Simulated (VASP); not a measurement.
# TaWC (an interface model) in VASP: single point with PBE+D3(BJ)

Aim: the single point of TaWC (an interface model) with PBE+D3(BJ).

Everything below comes from runs of VASP 6.6.1. Logs are shortened: lines on timing, memory, paths and dates and some standing lists are left out, and cuts for length are marked.

**1. Starting point**

The cell holds a interface, 12 atoms: a = 3.165 Å, b = 3.165 Å, c = 25.858 Å, α = 90.00°, β = 90.00°, γ = 90.00°.

The cell was built by a generator and needn't be a form met in nature.

**2. Single point, PBE+D3(BJ)**

The input, INCAR:

```
PREC = Accurate
ENCUT = 520
EDIFF = 1E-7
ISMEAR = 1
SIGMA = 0.1
LREAL = False
LASPH = True
NELM = 100
ALGO = Fast
ISIF = 2
LWAVE = False
LCHARG = False
LDIPOL = True
IDIPOL = 3
DIPOL = 0.5 0.5 0.459
GGA = PE
IVDW = 12
NBANDS = 70
```

The input, KPOINTS:

```
Automatic mesh
0
Gamma
  10 10 1
```

The input, POSCAR:

```
TaWC
1.0
    3.1646185137      0.0000000000      0.0000000000
    0.0000000000      3.1646185137      0.0000000000
    0.0000000000      0.0000000000     25.8578461265
Ta C W
4 4 4
Direct
    0.0000000000      0.0000000000      0.2320378879
    0.5000000000      0.5000000000      0.3164455232
    0.0000000000      0.0000000000      0.4028829533
    0.5000000000      0.5000000000      0.4909162286
    0.5000000000      0.5000000000      0.2320378879
    0.0000000000      0.0000000000      0.3145144978
    0.5000000000      0.5000000000      0.4034780054
    0.0000000000      0.0000000000      0.4861306941
    0.0000000000      0.0000000000      0.5680735063
    0.5000000000      0.5000000000      0.6252581972
    1.0000000000      0.0000000000      0.6905498935
    0.5000000000      0.5000000000      0.7445447954
```

Potentials or basis: VASP PAW PBE potentials, release 64 (Ta_pv, C, W_sv).

Launch:

```sh
cat potpaw_PBE.64/Ta_pv/POTCAR potpaw_PBE.64/C/POTCAR potpaw_PBE.64/W_sv/POTCAR > POTCAR
mpirun -np 1 vasp_std > vasp.out
```

OUTCAR:

```text
PREC = Accurate
   ENCUT = 520
   EDIFF = 1E-7
   ISMEAR = 1
   LREAL = False
   LASPH = True
   NELM = 100
   ISIF = 2
   GGA = PE
   IVDW = 12
 IVDW          = 12

 ion  position               nearest neighbor table
   1  0.000  0.000  0.232-   6 2.13   5 2.24   5 2.24   5 2.24   5 2.24   2 3.13   2 3.13   2 3.13
                             2 3.13
   2  0.500  0.500  0.316-   5 2.18   6 2.24   6 2.24   6 2.24   6 2.24   7 2.25   1 3.13   1 3.13
                             1 3.13   1 3.13   3 3.16   3 3.16   3 3.16   3 3.16
   3  0.000  0.000  0.403-   8 2.15   7 2.24   7 2.24   7 2.24   7 2.24   6 2.29   2 3.16   2 3.16
                             2 3.16   2 3.16   4 3.19   4 3.19   4 3.19   4 3.19
   4  0.500  0.500  0.491-   8 2.24   8 2.24   8 2.24   8 2.24   7 2.26   9 3.00   9 3.00   9 3.00
                             9 3.00   3 3.19   3 3.19   3 3.19   3 3.19  10 3.47
   5  0.500  0.500  0.232-   2 2.18   1 2.24   1 2.24   1 2.24   1 2.24
   6  0.000  0.000  0.315-   1 2.13   2 2.24   2 2.24   2 2.24   2 2.24   3 2.29
   7  0.500  0.500  0.403-   3 2.24   3 2.24   3 2.24   3 2.24   2 2.25   4 2.26
   8  0.000  0.000  0.486-   9 2.12   3 2.15   4 2.24   4 2.24   4 2.24   4 2.24
   9  0.000  0.000  0.568-   8 2.12  10 2.68  10 2.68  10 2.68  10 2.68   4 3.00   4 3.00   4 3.00
                             4 3.00  11 3.17
  10  0.500  0.500  0.625-   9 2.68   9 2.68   9 2.68   9 2.68  11 2.80  11 2.80  11 2.80  11 2.80
                            12 3.08   4 3.47
  11  0.000  0.000  0.691-  12 2.64  12 2.64  12 2.64  12 2.64  10 2.80  10 2.80  10 2.80  10 2.80
                             9 3.17
  12  0.500  0.500  0.745-  11 2.64  11 2.64  11 2.64  11 2.64  10 3.08

  LATTYP: Found a simple tetragonal cell.
 ALAT       =     3.1646185137
 C/A-ratio  =     8.1709204489

  Lattice vectors:

 A1 = (   3.1646185137,   0.0000000000,   0.0000000000)
 A2 = (   0.0000000000,   3.1646185137,   0.0000000000)
 A3 = (   0.0000000000,   0.0000000000,  25.8578461265)

Analysis of symmetry for initial positions (statically):
=====================================================================
 Subroutine PRICEL returns:
 Original cell was already a primitive cell.

 Routine SETGRP: Setting up the symmetry group for a
 simple tetragonal supercell.

 Subroutine GETGRP returns: Found  8 space group operations
 (whereof  8 operations were pure point group operations)
 out of a pool of 16 trial point group operations.

The static configuration has the point symmetry C_4v.

Analysis of symmetry for dynamics (positions and initial velocities):
=====================================================================
 Subroutine PRICEL returns:
 Original cell was already a primitive cell.

 Routine SETGRP: Setting up the symmetry group for a
 simple tetragonal supercell.

 Subroutine GETGRP returns: Found  8 space group operations
 (whereof  8 operations were pure point group operations)
 out of a pool of 16 trial point group operations.

The dynamic configuration has the point symmetry C_4v.

 Subroutine INISYM returns: Found  8 space group operations
 (whereof  8 operations are pure point group operations),
 and found     1 'primitive' translations

----------------------------------------------------------------------------------------

                                     Primitive cell

  volume of cell :     258.9614

  direct lattice vectors                    reciprocal lattice vectors
     3.164618514  0.000000000  0.000000000     0.315993854  0.000000000  0.000000000
     0.000000000  3.164618514  0.000000000     0.000000000  0.315993854  0.000000000
     0.000000000  0.000000000 25.857846127     0.000000000  0.000000000  0.038672981

  length of vectors
     3.164618514  3.164618514 25.857846127     0.315993854  0.315993854  0.038672981

  position of ions in fractional coordinates (direct lattice)
     0.000000000  0.000000000  0.232037888
     0.500000000  0.500000000  0.316445523
     0.000000000  0.000000000  0.402882953
     0.500000000  0.500000000  0.490916229
     0.500000000  0.500000000  0.232037888
     0.000000000  0.000000000  0.314514498
     0.500000000  0.500000000  0.403478005
     0.000000000  0.000000000  0.486130694
     0.000000000  0.000000000  0.568073506
     0.500000000  0.500000000  0.625258197
     0.000000000  0.000000000  0.690549893
     0.500000000  0.500000000  0.744544795

  ion indices of the primitive-cell ions
   primitive index   ion index
                 1           1
                 2           2
                 3           3
                 4           4
                 5           5
                 6           6
                 7           7
                 8           8
                 9           9
                10          10
                11          11
                12          12

----------------------------------------------------------------------------------------

 KPOINTS: Automatic mesh

Automatic generation of k-mesh.
 Grid dimensions read from file:
 generate k-points for:   10   10    1

 Generating k-lattice:

  Cartesian coordinates                     Fractional coordinates (reciprocal lattice)
     0.031599385  0.000000000  0.000000000     0.100000000  0.000000000  0.000000000
     0.000000000  0.031599385  0.000000000     0.000000000  0.100000000  0.000000000
     0.000000000  0.000000000  0.038672981     0.000000000  0.000000000  1.000000000

  Length of vectors
     0.031599385  0.031599385  0.038672981

  Shift w.r.t. Gamma in fractional coordinates (k-lattice)
     0.000000000  0.000000000  0.000000000

 Subroutine IBZKPT returns following result:
 ===========================================

 Found     21 irreducible k-points:

 Following reciprocal coordinates:
            Coordinates               Weight
  0.000000  0.000000  0.000000      1.000000
  0.100000  0.000000  0.000000      4.000000
  0.200000  0.000000  0.000000      4.000000
  0.300000  0.000000  0.000000      4.000000
  0.400000  0.000000  0.000000      4.000000
  0.500000  0.000000  0.000000      2.000000
[... 13 lines left out ...]
  0.500000  0.400000  0.000000      4.000000
  0.500000  0.500000  0.000000      1.000000
   k-points           NKPTS =     21   k-points in BZ     NKDIM =     21   number of bands    NBANDS=     70
   number of dos      NEDOS =    301   number of ions     NIONS =     12
   total plane-waves  NPLWV = 110592
   dimension x,y,z NGX =    24 NGY =   24 NGZ =  192
   dimension x,y,z NGXF=    48 NGYF=   48 NGZF=  384
   ions per type =               4   4   4
   NGX,Y,Z   is equivalent  to a cutoff of  12.61, 12.61, 12.34 a.u.
   NGXF,Y,Z  is equivalent  to a cutoff of  25.22, 25.22, 24.69 a.u.
 SYSTEM =  unknown system
   PREC   = accura    normal or accurate (medium, high low for compatibility)
   ISTART =      0    job   : 0-new  1-cont  2-samecut
   ICHARG =      2    charge: 1-file 2-atom 10-const
   ISPIN  =      1    spin polarized calculation?
   LNONCOLLINEAR =      F non collinear calculations
   LSORBIT =      F    spin-orbit coupling
   LASPH  =      T    aspherical Exc in radial PAW
   ENCUT  =  520.0 eV  38.22 Ry    6.18 a.u.   5.88  5.88 48.08*2*pi/ulx,y,z
   NELM   =    100;   NELMIN=  2; NELMDL= -5     # of ELM steps
   EDIFF  = 0.1E-06   stopping-criterion for ELM
   LREAL  =      F    real-space projection
   EDIFFG = 0.1E-05   stopping-criterion for IOM
   NSW    =      0    number of steps for IOM
   IBRION =     -1    ionic relax: 0-MD 1-quasi-New 2-CG
   NFREE  =      0    steps in history (QN), initial steepest desc. (CG)
   ISIF   =      2    stress and relaxation
   ISYM   =      2    0-nonsym 1-usesym 2-fastsym
   POTIM  = 0.5000    time-step for ionic-motion
   TEBEG  =    0.0;   TEEND  =   0.0 temperature during run
   PSTRESS=    0.0 pullay stress
   NELECT =     116.0000    total number of electrons
   NUPDOWN=      -1.0000    fix difference up-down
   EMIN   =  10.00;   EMAX   =-10.00  energy-range for DOS
   EFERMI =   0.00;   METHOD = LEGACY
   ISMEAR =     1;   SIGMA  =   0.10  broadening in eV -4-tet -1-fermi 0-gaus
   EFERMI_NEDOS =   21; number of points for ismear=-14 and -15
   IALGO  =     68    algorithm
   IMIX   =      4    mixing-type and parameters
     AMIX     =   0.40;   BMIX     =  1.00
     AMIX_MAG =   1.60;   BMIX_MAG =  1.00
  volume/ion in A,a.u.               =      21.58       145.63
  Fermi-wavevector in a.u.,A,eV,Ry     =   1.252610  2.367089 21.347967  1.569031
  Thomas-Fermi vector in A             =   2.386502
   LORBIT       =      0    0 simple, 1 ext, 2 COOP (PROOUT), +10 PAW based schemes
   GGA     = PE    functional components
   LHFCALC =     F    Hartree Fock is set to
   AEXX    =    0.0000 exact exchange contribution
   IVDW    =    12    specifies the selected vdW correction
   LEPSILON=     F    determine dielectric tensor
   LRPA    =     F    only Hartree local field effects (RPA)
 non-spin polarized calculation
 RMM-DIIS sequential band-by-band and
 Methfessel and Paxton  Order N= 1 SIGMA  =   0.10
  energy-cutoff  :      520.00
  volume of cell :      258.96
 maximum number of plane-waves:      7036
 NGX is ok and might be reduce to    24
   NGX = 11   NGY = 11   NGZ = 97

 dipolmoment           0.000000      0.000000     -0.016559 electrons x Angstroem

 number of electron     115.9999987 magnetization

 dipolmoment           0.000000      0.000000      0.045170 electrons x Angstroem

 Free energy of the ion-electron system (eV)
  ---------------------------------------------------
  ext. energy  EPLUGINS =         0.00000000
  ---------------------------------------------------
  free energy    TOTEN  =      -136.96064855 eV

  energy without entropy =     -136.95978639  energy(sigma->0) =     -136.96036116

 E-fermi :   4.1320     XC(G=0):  -8.6964

 val. band max:        4.1317434280   @ k =   0.1000   0.0000   0.0000
 cond. band min:       4.1614339806   @ k =   0.4000   0.1000   0.0000
 fundamental gap:      0.0296905526
 Fermi energy:         4.1319844427

 k-point     1 :       0.0000    0.0000    0.0000
  band No.  band energies     occupation
      1     -69.7544      2.00000
      2     -69.6489      2.00000
      3     -69.4681      2.00000
      4     -69.4414      2.00000
      5     -34.2298      2.00000
      6     -34.1517      2.00000
[... 62 lines left out ...]
     69       5.5539     -0.00000
     70       5.8838     -0.00000

 k-point     2 :       0.1000    0.0000    0.0000
  band No.  band energies     occupation
      1     -69.7503      2.00000
      2     -69.6449      2.00000
      3     -69.4715      2.00000
      4     -69.4429      2.00000
      5     -34.2619      2.00000
      6     -34.2099      2.00000
[... 62 lines left out ...]
     69       6.0332     -0.00000
     70       6.3035      0.00000

 k-point     3 :       0.2000    0.0000    0.0000
  band No.  band energies     occupation
      1     -69.7391      2.00000
      2     -69.6336      2.00000
      3     -69.4818      2.00000
      4     -69.4464      2.00000
      5     -34.3530      2.00000
      6     -34.2863      2.00000
[... 1303 lines left out ...]
     69       7.7007      0.00000
     70       7.7361      0.00000

 k-point    21 :       0.5000    0.5000    0.0000
  band No.  band energies     occupation
      1     -69.6991      2.00000
      2     -69.5762      2.00000
      3     -69.5208      2.00000
      4     -69.4464      2.00000
      5     -34.5201      2.00000
      6     -34.5201      2.00000
[... 62 lines left out ...]
     69       7.5993      0.00000
     70       7.6663      0.00000

------------------------ aborting loop because EDIFF is reached ----------------------------------------

 vacuum level on the upper side and lower side of the slab       (xc-potential included)        -0.118        -0.785

 Edisp (eV)   -5.33518

 E8    (eV) :    -2.6436

  FORCE on cell =-STRESS in cart. coord.  units (eV):
  Direction    XX          YY          ZZ          XY          YZ          ZX
  --------------------------------------------------------------------------------------
  -------------------------------------------------------------------------------------
  Total      -7.46658    -7.46658    -3.93665     0.00000     0.00000     0.00000
  in kB     -46.19522   -46.19522   -24.35580     0.00000     0.00000     0.00000
  external pressure =      -38.92 kB  Pullay stress =        0.00 kB

 VOLUME and BASIS-vectors are now :
 -----------------------------------------------------------------------------
  energy-cutoff  :      520.00
  volume of cell :      258.96
      direct lattice vectors                 reciprocal lattice vectors
     3.164618514  0.000000000  0.000000000     0.315993854  0.000000000  0.000000000
     0.000000000  3.164618514  0.000000000     0.000000000  0.315993854  0.000000000
     0.000000000  0.000000000 25.857846127     0.000000000  0.000000000  0.038672981

 POSITION                                       TOTAL-FORCE (eV/Angst)
 -----------------------------------------------------------------------------------
      0.00000      0.00000      6.00000        -0.000000     -0.000000      1.886442
      1.58231      1.58231      8.18260        -0.000000      0.000000      0.110794
      0.00000      0.00000     10.41769        -0.000000     -0.000000      0.024327
      1.58231      1.58231     12.69404        -0.000000      0.000000     -0.008996
      1.58231      1.58231      6.00000        -0.000000     -0.000000     -1.694276
      0.00000      0.00000      8.13267        -0.000000     -0.000000      0.027095
      1.58231      1.58231     10.43307        -0.000000     -0.000000      0.006817
      0.00000      0.00000     12.57029        -0.000000     -0.000000     -0.001786
      0.00000      0.00000     14.68916         0.000000     -0.000000     -0.026552
      1.58231      1.58231     16.16783        -0.000000     -0.000000     -0.063113
      0.00000      0.00000     17.85613        -0.000000     -0.000000     -0.144828
      1.58231      1.58231     19.25232        -0.000000      0.000000     -0.115923
 -----------------------------------------------------------------------------------
    total drift:                                0.000000     -0.000000      0.000233

  FREE ENERGIE OF THE ION-ELECTRON SYSTEM (eV)
  ---------------------------------------------------
  free  energy   TOTEN  =      -142.2958244557 eV

  energy  without entropy=     -142.2949622991  energy(sigma->0) =     -142.29553707

 vacuum level on the upper side and lower side of the slab         7.656         6.974
```

Run time: 17 min. Hardware: 1 thread of Intel Xeon 6975P-C (Granite Rapids), shared host; peak memory 0.53 GiB.

What came out:

```yaml
Free_energy: -142.2958 eV
Largest_force: 1.886 eV/Å
Band_gap_on_the_k_mesh: none (metal or under the smearing width)
Dispersion_energy_per_atom: -0.445 eV
```

Forces in eV/Å, atoms in the order of the input:
```
Ta   0.000  0.000  1.886
Ta   0.000  0.000  0.111
Ta   0.000  0.000  0.024
Ta   0.000  0.000 -0.009
C    0.000  0.000 -1.694
C    0.000  0.000  0.027
C    0.000  0.000  0.007
C    0.000  0.000 -0.002
W    0.000  0.000 -0.027
W    0.000  0.000 -0.063
W    0.000  0.000 -0.145
W    0.000  0.000 -0.116
```

Levels at points of the mesh, in eV from the Fermi level:
```
           k point  band 56  band 57  band 58  band 59  band 60  band 61
(0.00, 0.00, 0.00)    -0.73    -0.67    -0.31    -0.22    -0.20    -0.20
(0.50, 0.00, 0.00)    -0.19     0.62     0.87     0.92     1.45     1.61
(0.50, 0.50, 0.00)    -0.85    -0.33    -0.33     1.48     1.48     2.01
```
